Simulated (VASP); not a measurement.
# SrIr2: structure and properties in VASP, part 5 of 6

What structure and properties does rev-vdW-DF2 give SrIr2, and how near are they to the measured ones? The start is a cell from a database of measured crystal structures.

VASP 6.6.1; rev-vdW-DF2; plane waves and PAW (Sr_sv, Ir).

Still holding for the runs below: The k-mesh is coarse for a metal.

So far. Step 6 (Zone-centre phonons (rev-vdW-DF2)): The three acoustic modes lie within 0.1 cm⁻¹ of zero, and all others are real. By the characters of their eigenvectors the optical modes sort into (cm⁻¹) Raman active: T2g 167; infrared active: T1u 25, T1u 154; silent: Eu 60, T2u 93, A2u 192. With a centre of inversion no mode is active in both. Step 7 (Volume scan with rev-vdW-DF2): The pressure here is 11.38 GPa.

The database entry behind the starting cell differs from later determinations by our own check (an axis about 1.2 % short against later determinations), so it need not match the best structure at ambient conditions.

## Step 8: Volume scan with rev-vdW-DF2 (run 2)

File INCAR:

```
SYSTEM = SrIr2
PREC = Accurate
ENCUT = 400
EDIFF = 1E-06
NELM = 100
ISMEAR = 1
SIGMA = 0.2
LREAL = .FALSE.
ALGO = Normal
GGA = MK
AGGAC = 0
LUSE_VDW = .TRUE.
PARAM1 = 0.1234
PARAM2 = 0.711357
ZAB_VDW = -1.8867
LASPH = .TRUE.
NBANDS = 34
LORBIT = 11
LWAVE = .FALSE.
LCHARG = .FALSE.
KPAR = 4
ISIF = 2
```

File POSCAR:

```
SrIr2
1.0
    0.0000000000      3.8013370198      3.8013370198
    3.8013370198      0.0000000000      3.8013370198
    3.8013370198      3.8013370198      0.0000000000
Sr Ir
2 4
Direct
    0.0000000000      0.0000000000      0.0000000000
    0.2500000000      0.2500000000      0.2500000000
    0.6250000000      0.6250000000      0.6250000000
    0.1250000000      0.6250000000      0.6250000000
    0.6250000000      0.6250000000      0.1250000000
    0.6250000000      0.1250000000      0.6250000000
```

File KPOINTS:

```
Automatic mesh
0
Gamma
5 5 5
0 0 0
```

Potentials, in the order of the species: Sr_sv and Ir (PBE family, release 64).

Launch:

```console
$ mpirun -np 4 vasp_std
```

Log:

```text
[... set-up lines as in an earlier step ...]
 entering main loop
       N       E                     dE             d eps       ncg     rms          rms(c)
DAV:   1     0.497333894451E+03    0.49733E+03   -0.22249E+04   680   0.132E+03
DAV:   2     0.152101981858E+02   -0.48212E+03   -0.46956E+03   680   0.441E+02
DAV:   3    -0.290168403051E+02   -0.44227E+02   -0.42893E+02  1044   0.110E+02
DAV:   4    -0.317930808457E+02   -0.27762E+01   -0.27579E+01  1040   0.257E+01
DAV:   5    -0.318733263627E+02   -0.80246E-01   -0.80176E-01  1022   0.348E+00    0.622E+01
DAV:   6    -0.285295855943E+02    0.33437E+01   -0.26660E+01  1040   0.296E+01    0.146E+01
DAV:   7    -0.282299185102E+02    0.29967E+00   -0.24160E+00  1006   0.930E+00    0.123E+01
DAV:   8    -0.281518384876E+02    0.78080E-01   -0.24427E-01   884   0.262E+00    0.250E+00
DAV:   9    -0.281462284779E+02    0.56100E-02   -0.42089E-02  1050   0.139E+00    0.948E-01
DAV:  10    -0.281458781841E+02    0.35029E-03   -0.48770E-03   952   0.368E-01    0.819E-02
DAV:  11    -0.281459163295E+02   -0.38145E-04   -0.19448E-04  1034   0.841E-02    0.540E-02
DAV:  12    -0.281459219697E+02   -0.56401E-05   -0.45505E-05   890   0.339E-02    0.100E-02
DAV:  13    -0.281459212591E+02    0.71053E-06   -0.21932E-06   520   0.102E-02
   1 F= -.28145921E+02 E0= -.28142642E+02  d E =-.983923E-02
```

Elapsed: 66 s, on 4 MPI ranks of Intel Xeon 6975P-C (Granite Rapids), shared host; peak memory 1.9 GiB; 4.3 min of CPU time.

OUTCAR, selected parts (step 8):

```text
   ENCUT  =  400.0 eV  29.40 Ry    5.42 a.u.   8.77  8.77  8.77*2*pi/ulx,y,z

   NELECT =      56.0000    total number of electrons

 E-fermi :   6.3469

 k-point     1 :       0.0000    0.0000    0.0000
  band No.  band energies     occupation
    ...
     22       6.0643      2.06256
     23       6.0643      2.06256
     24       6.0643      2.06256
     25       6.1470      2.05021
     26       6.1470      2.05021
     27       7.1502     -0.00000
     28       7.1502     -0.00000
     29       7.7435     -0.00000
     30       7.7820     -0.00000
     31       7.7820     -0.00000
    ...

Total vdW correction in eV:      7.5918814

  Total        4.9005487      4.9005487      4.9005487      0.0000000     -0.0000000      0.0000000
  in kB       71.4687477     71.4687477     71.4687477      0.0000000     -0.0000000      0.0000000
  external PRESSURE =      71.4687477 kB  Pullay stress =       0.0000000 kB

 POSITION                                       TOTAL-FORCE (eV/Angst)
 -----------------------------------------------------------------------------------
      0.00000      0.00000      0.00000        -0.000000      0.000000      0.000000
      1.90067      1.90067      1.90067         0.000000     -0.000000     -0.000000
      4.75167      4.75167      4.75167         0.000000      0.000000     -0.000000
      4.75167      2.85100      2.85100         0.000000      0.000000     -0.000000
      2.85100      2.85100      4.75167         0.000000      0.000000     -0.000000
      2.85100      4.75167      2.85100         0.000000      0.000000     -0.000000
 -----------------------------------------------------------------------------------
    total drift:                                0.000000      0.000000      0.000000

  FREE ENERGIE OF THE ION-ELECTRON SYSTEM (eV)
  ---------------------------------------------------
  free  energy   TOTEN  =       -28.1459212591 eV

  energy  without entropy=      -28.1360820317  energy(sigma->0) =      -28.14264152

Total vdW correction in eV:      7.5918824

[... 5 parts as in an earlier step ...]

[... 11 further parts left out ...]
```

Numbers from this step:

```yaml
scf_cycles: 13
free_energy_toten: -28.15 eV
energy_at_zero_smearing: -28.14 eV
fermi_energy: 6.347 eV
pressure: 7.147 GPa
```

The pressure falls from 11.38 to 7.15 GPa.

The run ends at a pressure of 7.15 GPa.

## Step 9: Volume scan with rev-vdW-DF2 (run 3)

INCAR is that of step 8.

Edit POSCAR of step 8 so:

```diff
@@ -2,5 +2,5 @@
 1.0
-    0.0000000000      3.8013370198      3.8013370198
-    3.8013370198      0.0000000000      3.8013370198
-    3.8013370198      3.8013370198      0.0000000000
+    0.0000000000      3.8275539657      3.8275539657
+    3.8275539657      0.0000000000      3.8275539657
+    3.8275539657      3.8275539657      0.0000000000
 Sr Ir
```

KPOINTS is that of step 8.

Launch:

```console
$ mpirun -np 4 vasp_std
```

Log:

```text
[... set-up lines as in an earlier step ...]
 entering main loop
       N       E                     dE             d eps       ncg     rms          rms(c)
DAV:   1     0.493723502213E+03    0.49372E+03   -0.22190E+04   680   0.131E+03
DAV:   2     0.151097991157E+02   -0.47861E+03   -0.46670E+03   682   0.437E+02
DAV:   3    -0.293485754816E+02   -0.44458E+02   -0.43068E+02  1080   0.108E+02
DAV:   4    -0.318454812427E+02   -0.24969E+01   -0.24802E+01  1056   0.257E+01
[...]
DAV:  11    -0.282207989156E+02   -0.40800E-04   -0.20513E-04   994   0.853E-02    0.553E-02
DAV:  12    -0.282208036587E+02   -0.47430E-05   -0.52301E-05   928   0.357E-02    0.113E-02
DAV:  13    -0.282208031122E+02    0.54650E-06   -0.31266E-06   678   0.115E-02
   1 F= -.28220803E+02 E0= -.28217768E+02  d E =-.910675E-02
```

Run time: 68 s. Hardware: 4 MPI ranks; peak memory 1.9 GiB; 4.5 min of CPU time.

From OUTCAR (step 9):

```text
  Total        2.3589271      2.3589271      2.3589271     -0.0000000      0.0000000      0.0000000
  in kB       33.7000954     33.7000954     33.7000954     -0.0000000      0.0000000      0.0000000
  external PRESSURE =      33.7000954 kB  Pullay stress =       0.0000000 kB

 POSITION                                       TOTAL-FORCE (eV/Angst)
 -----------------------------------------------------------------------------------
      0.00000      0.00000      0.00000        -0.000000     -0.000000     -0.000000
      1.91378      1.91378      1.91378         0.000000      0.000000      0.000000
      4.78444      4.78444      4.78444        -0.000000      0.000000     -0.000000
      4.78444      2.87067      2.87067        -0.000000      0.000000     -0.000000
      2.87067      2.87067      4.78444        -0.000000      0.000000     -0.000000
      2.87067      4.78444      2.87067        -0.000000      0.000000     -0.000000
 -----------------------------------------------------------------------------------
    total drift:                                0.000000      0.000000      0.000000

  FREE ENERGIE OF THE ION-ELECTRON SYSTEM (eV)
  ---------------------------------------------------
  free  energy   TOTEN  =       -28.2208031122 eV

  energy  without entropy=      -28.2116963633  energy(sigma->0) =      -28.21776753

[... 1 part as in an earlier step ...]

[... 2 further parts left out ...]
[key lines of the parts left out:]
E-fermi :   6.1251
```

The pressure falls from 7.15 to 3.37 GPa.

The run ends at a pressure of 3.37 GPa.

## Step 10: Volume scan with rev-vdW-DF2 (run 4)

INCAR is that of step 9.

Edit POSCAR of step 9 so:

```diff
@@ -2,5 +2,5 @@
 1.0
-    0.0000000000      3.8275539657      3.8275539657
-    3.8275539657      0.0000000000      3.8275539657
-    3.8275539657      3.8275539657      0.0000000000
+    0.0000000000      3.8534166013      3.8534166013
+    3.8534166013      0.0000000000      3.8534166013
+    3.8534166013      3.8534166013      0.0000000000
 Sr Ir
```

KPOINTS is that of step 9.

Launch:

```console
$ mpirun -np 4 vasp_std
```

Log:

```text
[... set-up lines as in an earlier step ...]
 entering main loop
       N       E                     dE             d eps       ncg     rms          rms(c)
DAV:   1     0.485090348795E+03    0.48509E+03   -0.22390E+04   680   0.131E+03
DAV:   2     0.146088661928E+02   -0.47048E+03   -0.45799E+03   682   0.434E+02
DAV:   3    -0.291619515564E+02   -0.43771E+02   -0.42144E+02  1092   0.107E+02
DAV:   4    -0.318227352590E+02   -0.26608E+01   -0.26308E+01  1000   0.257E+01
[...]
DAV:  11    -0.282447297686E+02   -0.36011E-04   -0.23362E-04  1000   0.898E-02    0.567E-02
DAV:  12    -0.282447338133E+02   -0.40447E-05   -0.72733E-05   948   0.431E-02    0.163E-02
DAV:  13    -0.282447334831E+02    0.33019E-06   -0.50991E-06   736   0.142E-02
   1 F= -.28244733E+02 E0= -.28241912E+02  d E =-.846305E-02
```

Elapsed: 48 s, on 4 MPI ranks; peak memory 1.9 GiB; 3.1 min of CPU time.

From OUTCAR (step 10):

```text
  Total        0.0035046      0.0035046      0.0035046      0.0000000      0.0000000      0.0000000
  in kB        0.0490663      0.0490663      0.0490663      0.0000000      0.0000000      0.0000000
  external PRESSURE =       0.0490663 kB  Pullay stress =       0.0000000 kB

 POSITION                                       TOTAL-FORCE (eV/Angst)
 -----------------------------------------------------------------------------------
      0.00000      0.00000      0.00000        -0.000000     -0.000000     -0.000000
      1.92671      1.92671      1.92671         0.000000      0.000000      0.000000
      4.81677      4.81677      4.81677         0.000000      0.000000      0.000000
      4.81677      2.89006      2.89006         0.000000      0.000000      0.000000
      2.89006      2.89006      4.81677         0.000000      0.000000      0.000000
      2.89006      4.81677      2.89006         0.000000      0.000000      0.000000
 -----------------------------------------------------------------------------------
    total drift:                                0.000000      0.000000      0.000000

  FREE ENERGIE OF THE ION-ELECTRON SYSTEM (eV)
  ---------------------------------------------------
  free  energy   TOTEN  =       -28.2447334831 eV

  energy  without entropy=      -28.2362704311  energy(sigma->0) =      -28.24191247

[... 2 parts as in an earlier step ...]

[... 1 further part left out ...]
[key lines of the parts left out:]
E-fermi :   5.9127
```

The pressure falls from 3.37 to 0.00 GPa.

The run ends at a pressure of 0.00 GPa.

## Step 11: Volume scan with rev-vdW-DF2 (run 5)

INCAR is that of step 10.

Edit POSCAR of step 10 so:

```diff
@@ -2,5 +2,5 @@
 1.0
-    0.0000000000      3.8534166013      3.8534166013
-    3.8534166013      0.0000000000      3.8534166013
-    3.8534166013      3.8534166013      0.0000000000
+    0.0000000000      3.8789366603      3.8789366603
+    3.8789366603      0.0000000000      3.8789366603
+    3.8789366603      3.8789366603      0.0000000000
 Sr Ir
```

KPOINTS is that of step 10.

Launch:

```console
$ mpirun -np 4 vasp_std
```

Log:

```text
[... set-up lines as in an earlier step ...]
 entering main loop
       N       E                     dE             d eps       ncg     rms          rms(c)
DAV:   1     0.485671037153E+03    0.48567E+03   -0.22242E+04   680   0.131E+03
DAV:   2     0.141129393873E+02   -0.47156E+03   -0.46009E+03   680   0.436E+02
DAV:   3    -0.291885473519E+02   -0.43301E+02   -0.41480E+02  1068   0.105E+02
DAV:   4    -0.317321088112E+02   -0.25436E+01   -0.25209E+01  1008   0.254E+01
[...]
DAV:  11    -0.282232873998E+02   -0.30437E-04   -0.20471E-04   994   0.852E-02    0.521E-02
DAV:  12    -0.282232916511E+02   -0.42513E-05   -0.59220E-05   946   0.386E-02    0.153E-02
DAV:  13    -0.282232917058E+02   -0.54691E-07   -0.40478E-06   728   0.128E-02
   1 F= -.28223292E+02 E0= -.28220654E+02  d E =-.791455E-02
```

It took 50 s on 4 MPI ranks; peak memory 1.9 GiB; 3.3 min of CPU time.

Parts of OUTCAR (step 11):

```text
  Total       -2.1735989     -2.1735989     -2.1735989      0.0000000      0.0000000      0.0000000
  in kB      -29.8347175    -29.8347175    -29.8347175      0.0000000      0.0000000      0.0000000
  external PRESSURE =     -29.8347175 kB  Pullay stress =       0.0000000 kB

 POSITION                                       TOTAL-FORCE (eV/Angst)
 -----------------------------------------------------------------------------------
      0.00000      0.00000      0.00000        -0.000000      0.000000     -0.000000
      1.93947      1.93947      1.93947         0.000000     -0.000000      0.000000
      4.84867      4.84867      4.84867        -0.000000     -0.000000     -0.000000
      4.84867      2.90920      2.90920        -0.000000     -0.000000     -0.000000
      2.90920      2.90920      4.84867        -0.000000     -0.000000     -0.000000
      2.90920      4.84867      2.90920        -0.000000     -0.000000     -0.000000
 -----------------------------------------------------------------------------------
    total drift:                                0.000000      0.000000      0.000000

  FREE ENERGIE OF THE ION-ELECTRON SYSTEM (eV)
  ---------------------------------------------------
  free  energy   TOTEN  =       -28.2232917058 eV

  energy  without entropy=      -28.2153771607  energy(sigma->0) =      -28.22065352

[... 1 part as in an earlier step ...]

[... 2 further parts left out ...]
[key lines of the parts left out:]
E-fermi :   5.7092
```

The pressure falls from 0.00 to -2.98 GPa.

The run ends at a pressure of -2.98 GPa.

## Step 12: Volume scan with rev-vdW-DF2 (run 6)

INCAR is that of step 11.

Edit POSCAR of step 11 so:

```diff
@@ -2,5 +2,5 @@
 1.0
-    0.0000000000      3.8789366603      3.8789366603
-    3.8789366603      0.0000000000      3.8789366603
-    3.8789366603      3.8789366603      0.0000000000
+    0.0000000000      3.9041252664      3.9041252664
+    3.9041252664      0.0000000000      3.9041252664
+    3.9041252664      3.9041252664      0.0000000000
 Sr Ir
```

KPOINTS is that of step 11.

Launch:

```console
$ mpirun -np 4 vasp_std
```

Log:

```text
[... set-up lines as in an earlier step ...]
 entering main loop
       N       E                     dE             d eps       ncg     rms          rms(c)
DAV:   1     0.476981643357E+03    0.47698E+03   -0.22224E+04   680   0.131E+03
DAV:   2     0.134686027569E+02   -0.46351E+03   -0.45059E+03   680   0.427E+02
DAV:   3    -0.291030980008E+02   -0.42572E+02   -0.40750E+02  1050   0.104E+02
DAV:   4    -0.316505481846E+02   -0.25475E+01   -0.25288E+01  1000   0.254E+01
[...]
DAV:  11    -0.281615666121E+02   -0.26111E-04   -0.38515E-04  1050   0.113E-01    0.630E-02
DAV:  12    -0.281615652385E+02    0.13736E-05   -0.10456E-04  1028   0.524E-02    0.176E-02
DAV:  13    -0.281615659061E+02   -0.66761E-06   -0.57718E-06   752   0.161E-02
   1 F= -.28161566E+02 E0= -.28159078E+02  d E =-.746242E-02
```

Wall time 61 s (4 MPI ranks); peak memory 1.9 GiB; 4 min of CPU time.

Parts of OUTCAR (step 12):

```text
  Total       -4.1872135     -4.1872135     -4.1872135     -0.0000000      0.0000000      0.0000000
  in kB      -56.3682384    -56.3682384    -56.3682384     -0.0000000      0.0000000      0.0000000
  external PRESSURE =     -56.3682384 kB  Pullay stress =       0.0000000 kB

 POSITION                                       TOTAL-FORCE (eV/Angst)
 -----------------------------------------------------------------------------------
      0.00000      0.00000      0.00000        -0.000000     -0.000000     -0.000000
      1.95206      1.95206      1.95206         0.000000      0.000000      0.000000
      4.88016      4.88016      4.88016         0.000000      0.000000     -0.000000
      4.88016      2.92809      2.92809         0.000000      0.000000     -0.000000
      2.92809      2.92809      4.88016         0.000000      0.000000     -0.000000
      2.92809      4.88016      2.92809         0.000000      0.000000     -0.000000
 -----------------------------------------------------------------------------------
    total drift:                                0.000000      0.000000      0.000000

  FREE ENERGIE OF THE ION-ELECTRON SYSTEM (eV)
  ---------------------------------------------------
  free  energy   TOTEN  =       -28.1615659061 eV

  energy  without entropy=      -28.1541034895  energy(sigma->0) =      -28.15907843

[... 1 part as in an earlier step ...]

[... 2 further parts left out ...]
[key lines of the parts left out:]
E-fermi :   5.5141
```

The pressure falls from -2.98 to -5.64 GPa.

The run ends at a pressure of -5.64 GPa.

[end of part 5 of 6]

[Lines on the potential files, build, host, timing and source positions are cut from VASP's logs without a mark.]

[Logs are printed without paths, hosts, clocks, repeated set-up lines and the standing remarks that a program may print on its own settings, such as how far it seeks lower states.]

[Hosts, paths, dates, database ids (printed as entryN), source tags and the programs' standing remarks are cut or masked in the printed files.]

[A measured line is paired with the nearest computed mode of its activity, which favours agreement.]

[In band tables of VASP the shares of atoms and orbitals are scaled to a sum of 1 inside the atoms' spheres.]
